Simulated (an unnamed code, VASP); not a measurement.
# MoS2: VASP beside the unnamed code

Aim: how closely do two programs agree when they are given the same cell, functional and k mesh? The cell is taken from a series of runs on this material, whose earlier steps may have relaxed, scaled, displaced or heated it; both programs get it as it stands.

Calculated with the unnamed code; plane waves, with VASP 6.6.1 beside it; PBEsol.

## Step 1: The starting structure

The cell holds 3 atoms: 1 Mo and 2 S. Its edges and angles: a = 3.112 Å, b = 3.065 Å, c = 29.504 Å, α = 90.0°, β = 90.0°, γ = 120.5°. Vacuum lies along c.

Coordinates:

```
Mo S
1.0
     3.11204    0.00000    0.00000
    -1.55602    2.64120    0.00000
     0.00000    0.00000   29.50400
Mo S
1 2
Direct
  0.00000 0.00000 0.33894
  0.33568 0.67135 0.39392
  0.66432 0.32865 0.28395
```

## Step 2: VASP: zone-centre phonons, PBEsol, pair 1

Second derivatives magnify differences that forces hide, and they need a tight electronic threshold.

Lines of VASP's logs that name or quote its potential files are left out.

Input file INCAR:

```
SYSTEM = MoS2
PREC = Accurate
ENCUT = 500
EDIFF = 1E-08
NELM = 120
ISMEAR = 1
SIGMA = 0.2
LREAL = .FALSE.
ALGO = Normal
GGA = PS
NBANDS = 19
LASPH = .TRUE.
LORBIT = 11
LWAVE = .FALSE.
LCHARG = .FALSE.
ISIF = 2
IBRION = 8
GGA_COMPAT = .FALSE.
NELMDL = -8
KPAR = 2
```

Input file POSCAR:

```
MoS2
1.0
    3.1120395930      0.0000000000      0.0000000000
   -1.5560197965      2.6412032382      0.0000000000
    0.0000000000      0.0000000000     29.5040000000
Mo S
1 2
Direct
    0.0000000000      0.0000000000      0.3389370933
    0.3356763018      0.6713526035      0.3939246896
    0.6643236982      0.3286473965      0.2839494970
```

Input file KPOINTS:

```
Automatic mesh
0
Gamma
15 15 1
0 0 0
```

Potentials, in the order of the species: Mo_sv and S (PBE family, release 64).

On the command line:

```sh
$ mpirun -np 2 vasp_std
```

Numbers of over 12 decimals in the logs are rounded to 6 here.

Output:

```text
[banner, memory and clock lines left out]
running    2 mpi-ranks, on    1 nodes
 distrk:  each k-point on    1 cores,    2 groups
 distr:  one band on    1 cores,    1 groups

 POSCAR found type information on POSCAR MoS
 POSCAR found :  2 types and       3 ions
|                                                                             |
|               ----> ADVICE to this user running VASP <----                  |
|                                                                             |
|     You enforced a specific xc type in the INCAR file but a different       |
|     [... a line on the potential file left out ...]
|     I HOPE YOU KNOW WHAT YOU ARE DOING!                                     |
|                                                                             |

 LDA part: xc-table for (Slater+PW92), standard interpolation
 POSCAR, INCAR and KPOINTS ok, starting setup
 FFT: planning ... GRIDC
 FFT: planning ... GRID_SOFT
 FFT: planning ... GRID
 WAVECAR not read
 entering main loop
       N       E                     dE             d eps       ncg     rms          rms(c)
DAV:   1     0.151652416506E+03    0.15165E+03   -0.12872E+04  3424   0.101E+03
DAV:   2    -0.115133840041E+02   -0.16317E+03   -0.15999E+03  3490   0.219E+02
DAV:   3    -0.238478342641E+02   -0.12334E+02   -0.12255E+02  3252   0.563E+01
DAV:   4    -0.240162118535E+02   -0.16838E+00   -0.16773E+00  3306   0.718E+00
DAV:   5    -0.240197059680E+02   -0.34941E-02   -0.34934E-02  3262   0.100E+00
DAV:   6    -0.240198443071E+02   -0.13834E-03   -0.13834E-03  3362   0.178E-01
DAV:   7    -0.240198504441E+02   -0.61370E-05   -0.61369E-05  3352   0.335E-02
DAV:   8    -0.240198507823E+02   -0.33818E-06   -0.33793E-06  3383   0.727E-03    0.254E+01
DAV:   9    -0.231414700786E+02    0.87838E+00   -0.14069E+01  2573   0.210E+01    0.957E+00
DAV:  10    -0.230923523289E+02    0.49118E-01   -0.11858E+01  2580   0.176E+01    0.733E+00
DAV:  11    -0.225578027344E+02    0.53455E+00   -0.30202E+00  2571   0.912E+00    0.178E+00
DAV:  12    -0.225639484881E+02   -0.61458E-02   -0.89093E-02  2898   0.180E+00    0.998E-01
DAV:  13    -0.225561607144E+02    0.77878E-02   -0.39188E-02  2728   0.113E+00    0.191E-01
DAV:  14    -0.225558710632E+02    0.28965E-03   -0.14130E-03  3021   0.233E-01    0.711E-02
[...]
DAV:  23    -0.225563041170E+02   -0.11808E-04   -0.32972E-07  2729   0.162E-03    0.429E-04
DAV:  24    -0.225563092354E+02   -0.51183E-05   -0.12116E-07  2784   0.874E-04    0.446E-04
DAV:  25    -0.225563114005E+02   -0.21652E-05   -0.26914E-08  2757   0.422E-04    0.102E-04
DAV:  26    -0.225563124185E+02   -0.10180E-05   -0.15715E-08  2517   0.323E-04    0.927E-05
DAV:  27    -0.225563127677E+02   -0.34919E-06   -0.22757E-09  2241   0.157E-04    0.844E-05
DAV:  28    -0.225563128258E+02   -0.58123E-07    0.38747E-10  2031   0.666E-05    0.188E-05
DAV:  29    -0.225563128500E+02   -0.24212E-07    0.49794E-10  1791   0.478E-05    0.123E-05
DAV:  30    -0.225563128544E+02   -0.43742E-08    0.60303E-10  1710   0.208E-05
   1 F= -.22556313E+02 E0= -.22556664E+02  d E =0.105293E-02
 Linear response reoptimize wavefunctions to high precision
DAV:   1    -0.225563128556E+02   -0.11692E-08    0.62529E-10  1877   0.114E-05
DAV:   2    -0.225563128556E+02   -0.72760E-11    0.61819E-10  1636   0.380E-06
 Linear response DOF=           6
 Linear response progress:
  Degree of freedom:   1/  6
       N       E                     dE             d eps       ncg     rms          rms(c)
RMM:   1    -0.768066438212E+00   -0.76807E+00    0.35781E+00  2633   0.205E+01
RMM:   2    -0.564610764441E+00    0.20346E+00   -0.27647E-01  3667   0.366E+00    0.135E-01
RMM:   3    -0.564098435299E+00    0.51233E-03   -0.60577E-03  4834   0.505E-01    0.701E-02
RMM:   4    -0.563107302832E+00    0.99113E-03   -0.64433E-04  5339   0.162E-01    0.262E-02
RMM:   5    -0.562906745625E+00    0.20056E-03   -0.95709E-05  5597   0.520E-02    0.692E-03
RMM:   6    -0.562941016948E+00   -0.34271E-04   -0.15360E-05  5172   0.178E-02    0.374E-03
RMM:   7    -0.562956903865E+00   -0.15887E-04   -0.15968E-06  5144   0.798E-03    0.150E-03
RMM:   8    -0.562981798820E+00   -0.24895E-04   -0.16518E-06  4967   0.411E-03    0.504E-04
RMM:   9    -0.562978767529E+00    0.30313E-05    0.59222E-08  5224   0.182E-03    0.121E-04
RMM:  10    -0.562979575230E+00   -0.80770E-06    0.18974E-07  5760   0.884E-04    0.549E-05
RMM:  11    -0.562980897025E+00   -0.13218E-05   -0.38465E-07  5246   0.509E-04    0.116E-05
RMM:  12    -0.562981000466E+00   -0.10344E-06   -0.19750E-09  5960   0.265E-04    0.126E-05
RMM:  13    -0.562981312656E+00   -0.31219E-06   -0.14918E-07  5322   0.162E-04    0.617E-06
RMM:  14    -0.562981538558E+00   -0.22590E-06   -0.55558E-08  5514   0.103E-04    0.159E-06
RMM:  15    -0.562981509339E+00    0.29220E-07   -0.48247E-08  5330   0.610E-05    0.239E-06
RMM:  16    -0.562981606389E+00   -0.97050E-07   -0.22356E-08  5237   0.451E-05    0.450E-07
RMM:  17    -0.562981593502E+00    0.12888E-07   -0.15235E-08  5053   0.306E-05    0.832E-07
RMM:  18    -0.562981599414E+00   -0.59123E-08   -0.21761E-08  4306   0.238E-05    0.100E-06
 first order change of Fermi-energy   0.11090E-02
 force on displaced ion       1 direction 1 :  -8.619   0.000   0.000
 Linear response progress:
  Degree of freedom:   2/  6
[...]
RMM:   5    -0.770004489738E+00    0.41857E-03   -0.11574E-04  5208   0.605E-02    0.168E-02
RMM:   6    -0.770064295985E+00   -0.59806E-04   -0.47538E-05  5253   0.257E-02    0.429E-03
RMM:   7    -0.770094618791E+00   -0.30323E-04   -0.40068E-06  4877   0.101E-02    0.155E-03
RMM:   8    -0.770110495625E+00   -0.15877E-04   -0.21383E-06  5102   0.457E-03    0.969E-04
RMM:   9    -0.770118022443E+00   -0.75268E-05   -0.18857E-06  5109   0.254E-03    0.506E-04
RMM:  10    -0.770115088386E+00    0.29341E-05   -0.11187E-06  5054   0.138E-03    0.268E-04
RMM:  11    -0.770117609634E+00   -0.25212E-05   -0.50194E-07  4695   0.921E-04    0.202E-04
RMM:  12    -0.770117458428E+00    0.15121E-06   -0.47733E-07  5348   0.500E-04    0.777E-05
RMM:  13    -0.770116462009E+00    0.99642E-06   -0.29704E-07  4594   0.442E-04    0.761E-05
RMM:  14    -0.770116818952E+00   -0.35694E-06   -0.65938E-08  4818   0.233E-04    0.362E-05
RMM:  15    -0.770117230239E+00   -0.41129E-06   -0.16792E-07  5164   0.165E-04    0.219E-05
RMM:  16    -0.770117264386E+00   -0.34148E-07   -0.12273E-08  5267   0.948E-05    0.124E-05
RMM:  17    -0.770117326139E+00   -0.61753E-07   -0.31366E-08  4788   0.826E-05    0.335E-06
RMM:  18    -0.770117324234E+00    0.19049E-08   -0.19471E-08  4920   0.494E-05    0.232E-06
 first order change of Fermi-energy   0.85399E-03
 force on displaced ion       1 direction 3 :   0.000  -0.331 -22.749
 Linear response progress:
  Degree of freedom:   4/  6
       N       E                     dE             d eps       ncg     rms          rms(c)
RMM:   1    -0.102652311467E+00   -0.10265E+00   -0.12423E-01 10612   0.174E+00
RMM:   2    -0.895659515491E-01    0.13086E-01   -0.11571E-02  7208   0.549E-01    0.115E-01
RMM:   3    -0.899619019169E-01   -0.39595E-03   -0.51470E-04  7211   0.123E-01    0.642E-02
RMM:   4    -0.902459028642E-01   -0.28400E-03   -0.87347E-05  7397   0.510E-02    0.127E-02
RMM:   5    -0.902258018732E-01    0.20101E-04   -0.45386E-06  7771   0.119E-02    0.566E-03
RMM:   6    -0.902061361394E-01    0.19666E-04   -0.48731E-07  7564   0.429E-03    0.227E-03
RMM:   7    -0.902089054803E-01   -0.27693E-05   -0.57512E-08  7194   0.163E-03    0.140E-03
RMM:   8    -0.902162321176E-01   -0.73266E-05   -0.82971E-08  7112   0.110E-03    0.369E-04
RMM:   9    -0.902159484214E-01    0.28370E-06    0.29047E-08  8262   0.280E-04    0.145E-04
RMM:  10    -0.902152019499E-01    0.74647E-06   -0.55058E-09  7454   0.977E-05    0.275E-05
RMM:  11    -0.902152737168E-01   -0.71767E-07   -0.39415E-08  8241   0.428E-05    0.833E-06
RMM:  12    -0.902153403108E-01   -0.66594E-07    0.24604E-08  8022   0.221E-05    0.426E-06
RMM:  13    -0.902153555165E-01   -0.15206E-07    0.31307E-08  7824   0.160E-05    0.139E-06
RMM:  14    -0.902153519649E-01    0.35516E-08    0.15544E-08  7005   0.133E-05    0.415E-07
 first order change of Fermi-energy  -0.56343E-03
 force on displaced ion       2 direction 1 :  -6.254   0.010  -0.004
 Linear response progress:
  Degree of freedom:   5/  6
       N       E                     dE             d eps       ncg     rms          rms(c)
RMM:   1    -0.101665638701E+00   -0.10167E+00   -0.12513E-01  5969   0.173E+00
RMM:   2    -0.886386863335E-01    0.13027E-01   -0.11696E-02  4045   0.550E-01    0.113E-01
RMM:   3    -0.890391741442E-01   -0.40049E-03   -0.57075E-04  4046   0.124E-01    0.634E-02
RMM:   4    -0.893244837911E-01   -0.28531E-03   -0.83504E-05  4205   0.504E-02    0.132E-02
RMM:   5    -0.893099143955E-01    0.14569E-04   -0.59747E-06  4124   0.155E-02    0.936E-03
RMM:   6    -0.892917781716E-01    0.18136E-04   -0.29882E-06  3980   0.852E-03    0.328E-03
RMM:   7    -0.892843717156E-01    0.74065E-05   -0.29453E-07  4495   0.310E-03    0.146E-03
RMM:   8    -0.892910906501E-01   -0.67189E-05    0.11568E-08  4110   0.107E-03    0.562E-04
RMM:   9    -0.892935832616E-01   -0.24926E-05    0.86096E-09  4474   0.522E-04    0.108E-04
RMM:  10    -0.892930823549E-01    0.50091E-06   -0.99372E-09  4316   0.131E-04    0.527E-05
RMM:  11    -0.892927151065E-01    0.36725E-06   -0.38322E-08  4373   0.725E-05    0.145E-05
RMM:  12    -0.892927963507E-01   -0.81244E-07   -0.15830E-08  4489   0.292E-05    0.396E-06
RMM:  13    -0.892928066722E-01   -0.10321E-07    0.22955E-08  4678   0.171E-05    0.124E-06
RMM:  14    -0.892928101895E-01   -0.35173E-08    0.16999E-08  3836   0.128E-05    0.686E-07
 first order change of Fermi-energy  -0.27230E-01
 force on displaced ion       2 direction 2 :  -0.000  -6.591  -0.172
 Linear response progress:
  Degree of freedom:   6/  6
       N       E                     dE             d eps       ncg     rms          rms(c)
RMM:   1    -0.179337378166E+00   -0.17934E+00   -0.12802E-01  6121   0.190E+00
RMM:   2    -0.161113336730E+00    0.18224E-01   -0.14896E-02  4047   0.628E-01    0.375E-01
RMM:   3    -0.161277947001E+00   -0.16461E-03   -0.10028E-03  3908   0.183E-01    0.269E-01
RMM:   4    -0.161651191870E+00   -0.37324E-03   -0.74241E-04  3790   0.156E-01    0.880E-02
RMM:   5    -0.161435352932E+00    0.21584E-03   -0.36544E-04  3772   0.113E-01    0.370E-02
RMM:   6    -0.161443911559E+00   -0.85586E-05   -0.19629E-05  4048   0.269E-02    0.849E-03
RMM:   7    -0.161440427848E+00    0.34837E-05   -0.18005E-06  4369   0.761E-03    0.433E-03
RMM:   8    -0.161440993119E+00   -0.56527E-06   -0.13297E-07  4300   0.162E-03    0.203E-03
RMM:   9    -0.161443597773E+00   -0.26047E-05   -0.68515E-08  4259   0.821E-04    0.788E-04
RMM:  10    -0.161444836833E+00   -0.12391E-05   -0.10677E-07  4473   0.359E-04    0.225E-04
RMM:  11    -0.161445079663E+00   -0.24283E-06   -0.10355E-08  4104   0.215E-04    0.502E-05
RMM:  12    -0.161445467023E+00   -0.38736E-06   -0.73529E-08  4186   0.814E-05    0.369E-05
RMM:  13    -0.161446423601E+00   -0.95658E-06   -0.43136E-08  4444   0.129E-04    0.473E-05
RMM:  14    -0.161446509747E+00   -0.86147E-07   -0.46646E-08  4313   0.494E-05    0.209E-05
RMM:  15    -0.161446718645E+00   -0.20890E-06   -0.86358E-08  4653   0.681E-05    0.906E-06
RMM:  16    -0.161446755850E+00   -0.37205E-07   -0.83301E-08  4474   0.323E-05    0.100E-05
RMM:  17    -0.161446741886E+00    0.13963E-07   -0.82875E-08  4479   0.281E-05    0.249E-06
RMM:  18    -0.161446730742E+00    0.11144E-07   -0.55006E-08  4649   0.275E-05    0.255E-06
RMM:  19    -0.161446729804E+00    0.93821E-09   -0.38860E-08  4115   0.201E-05    0.139E-06
 first order change of Fermi-energy  -0.69615E+00
 force on displaced ion       2 direction 3 :  -0.000  -0.165 -13.974
 Linear response finished
```

From OUTCAR (step 2):

```text
ion  position               nearest neighbor table
   1  0.000  0.000  0.339-   3 2.40   2 2.40   3 2.41   2 2.41   3 2.41   2 2.41
   2  0.336  0.671  0.394-   1 2.40   1 2.41   1 2.41
   3  0.664  0.329  0.284-   1 2.40   1 2.41   1 2.41

  LATTYP: Found a base centered orthorhombic cell.
 ALAT       =     3.1120395930
 B/A-ratio  =     1.6974097914
 C/A-ratio  =     9.4805991757

 Subroutine GETGRP returns: Found  4 space group operations
 (whereof  2 operations were pure point group operations)

The static configuration has the point symmetry C_1h.
 The point group associated with its full space group is C_2h.

 Found     64 irreducible k-points:

   k-points           NKPTS =     64   k-points in BZ     NKDIM =     64   number of bands    NBANDS=     19

   dimension x,y,z NGX =    24 NGY =   24 NGZ =  216
   dimension x,y,z NGXF=    48 NGYF=   48 NGZF=  432

   ENCUT  =  500.0 eV  36.75 Ry    6.06 a.u.   5.67  5.59 53.79*2*pi/ulx,y,z

   NELECT =      26.0000    total number of electrons

 k-points in reciprocal lattice and weights: Automatic mesh
   0.00000000  0.00000000  0.00000000       0.004
   0.06666667  0.00000000  0.00000000       0.018
   0.13333333  0.00000000  0.00000000       0.018
   0.20000000  0.00000000  0.00000000       0.018
   0.26666667  0.00000000  0.00000000       0.018
   0.33333333  0.00000000  0.00000000       0.018
   0.40000000  0.00000000  0.00000000       0.018
   0.46666667  0.00000000  0.00000000       0.018
   0.00000000  0.06666667  0.00000000       0.009
[...]
0.00000000  0.46666667  0.00000000       0.009
   0.06666667  0.46666667  0.00000000       0.009

 average (electrostatic) potential at core
       1 -84.4177       2 -94.4505       3 -94.4505

  Total       -0.0920835      1.2696938     -0.0144519      0.0000000     -0.0004086      0.0000000
  in kB       -0.6083657      8.3884503     -0.0954792      0.0000000     -0.0026995      0.0000000
  external PRESSURE =       2.5615351 kB  Pullay stress =       0.0000000 kB

  energy-cutoff  :      500.00
  volume of cell :      242.51
      direct lattice vectors                 reciprocal lattice vectors
     3.112039593  0.000000000  0.000000000     0.321332673  0.189307658  0.000000000
    -1.556019796  2.641203238  0.000000000     0.000000000  0.378615317  0.000000000
     0.000000000  0.000000000 29.504000000     0.000000000  0.000000000  0.033893709

 POSITION                                       TOTAL-FORCE (eV/Angst)
 -----------------------------------------------------------------------------------
      0.00000      0.00000     10.00000         0.000000      0.000000      0.000000
      0.00000      1.77318     11.62235         0.000000     -0.000179      0.002875
      1.55602      0.86802      8.37765        -0.000000      0.000179     -0.002875
 -----------------------------------------------------------------------------------
    total drift:                               -0.000000      0.000001     -0.000001

 Eigenvectors and eigenvalues of the dynamical matrix
 ----------------------------------------------------

   1 f  =   12.026611 THz    75.565428 2PiTHz  401.164575 cm-1    49.738046 meV
             X         Y         Z           dx          dy          dz
      0.000000  0.000000 10.000000     0.000000   -0.015855   -0.632890
      0.000000  1.773179 11.622354     0.000000    0.013698    0.547185
      1.556020  0.868025  8.377646    -0.000000    0.013698    0.547185

   2 f  =   11.243253 THz    70.643440 2PiTHz  375.034542 cm-1    46.498336 meV
             X         Y         Z           dx          dy          dz
      0.000000  0.000000 10.000000     0.000000    0.000000    0.000000
      0.000000  1.773179 11.622354     0.000000    0.014915    0.706949
      1.556020  0.868025  8.377646    -0.000000   -0.014915   -0.706949

   3 f  =    7.983733 THz    50.163271 2PiTHz  266.308651 cm-1    33.018050 meV
             X         Y         Z           dx          dy          dz
      0.000000  0.000000 10.000000     0.000000    0.000000   -0.000000
      0.000000  1.773179 11.622354    -0.000000    0.706949   -0.014915
      1.556020  0.868025  8.377646     0.000000   -0.706949    0.014915

   4 f  =    7.910629 THz    49.703946 2PiTHz  263.870169 cm-1    32.715717 meV
             X         Y         Z           dx          dy          dz
      0.000000  0.000000 10.000000    -0.000000    0.000000   -0.000000
      0.000000  1.773179 11.622354    -0.707107   -0.000000    0.000000
      1.556020  0.868025  8.377646     0.707107    0.000000   -0.000000

   5 f  =    7.820209 THz    49.135821 2PiTHz  260.854089 cm-1    32.341770 meV
             X         Y         Z           dx          dy          dz
      0.000000  0.000000 10.000000     0.000000    0.632474   -0.015757
      0.000000  1.773179 11.622354     0.000000   -0.547426    0.013755
      1.556020  0.868025  8.377646    -0.000000   -0.547426    0.013755

   6 f  =    7.396377 THz    46.472807 2PiTHz  246.716580 cm-1    30.588944 meV
             X         Y         Z           dx          dy          dz
      0.000000  0.000000 10.000000     0.633504   -0.000000   -0.000000
      0.000000  1.773179 11.622354    -0.547116   -0.000000    0.000000
      1.556020  0.868025  8.377646    -0.547116    0.000000    0.000000

   7 f/i=    0.001857 THz     0.011670 2PiTHz    0.061955 cm-1     0.007681 meV
             X         Y         Z           dx          dy          dz
      0.000000  0.000000 10.000000    -0.000000   -0.310172   -0.709245
      0.000000  1.773179 11.622354    -0.000000   -0.179279   -0.410172
      1.556020  0.868025  8.377646    -0.000000   -0.179279   -0.410172

   8 f/i=    0.003126 THz     0.019644 2PiTHz    0.104288 cm-1     0.012930 meV
             X         Y         Z           dx          dy          dz
      0.000000  0.000000 10.000000     0.000000    0.709591   -0.310118
      0.000000  1.773179 11.622354     0.000000    0.409874   -0.179325
      1.556020  0.868025  8.377646     0.000000    0.409874   -0.179325

   9 f/i=    0.005153 THz     0.032376 2PiTHz    0.171878 cm-1     0.021310 meV
             X         Y         Z           dx          dy          dz
      0.000000  0.000000 10.000000     0.773739   -0.000000    0.000000
      0.000000  1.773179 11.622354     0.447955   -0.000000    0.000000
      1.556020  0.868025  8.377646     0.447955   -0.000000    0.000000

 ELASTIC MODULI CONTR FROM IONIC RELAXATION (kBar)
 Direction    XX          YY          ZZ          XY          YZ          ZX
 --------------------------------------------------------------------------------
 XX        -169.7619    -80.9916   -273.5384     -0.0000    105.8750      0.0000
 YY         -80.9916   -154.4368   -256.4151     -0.0000   -112.2867      0.0000
 ZZ        -273.5384   -256.4151   -577.6670     -0.0000     -6.4240      0.0000
 XY          -0.0000     -0.0000     -0.0000    -43.4027     -0.0000    103.9588
 YZ         105.8750   -112.2867     -6.4240     -0.0000   -294.9095      0.0000
 ZX           0.0000      0.0000      0.0000    103.9588      0.0000   -249.0038
 --------------------------------------------------------------------------------
```

This run has no spin polarisation, so a moment on Mo, if there is one, isn't seen. Energies printed during the response cycles are not total energies of the cell.

(Part 1 of 2 ends here.)

[Lines on the potential files, build, host, timing and source positions are cut from VASP's logs without a mark.]

[Logs are printed without paths, hosts, clocks, repeated set-up lines and the standing remarks that a program may print on its own settings, such as how far it seeks lower states.]

[Hosts, paths, dates, database ids (printed as entryN), source tags and the programs' standing remarks are cut or masked in the printed files.]

[VASP runs that did not converge can be left out without a line of their own.]
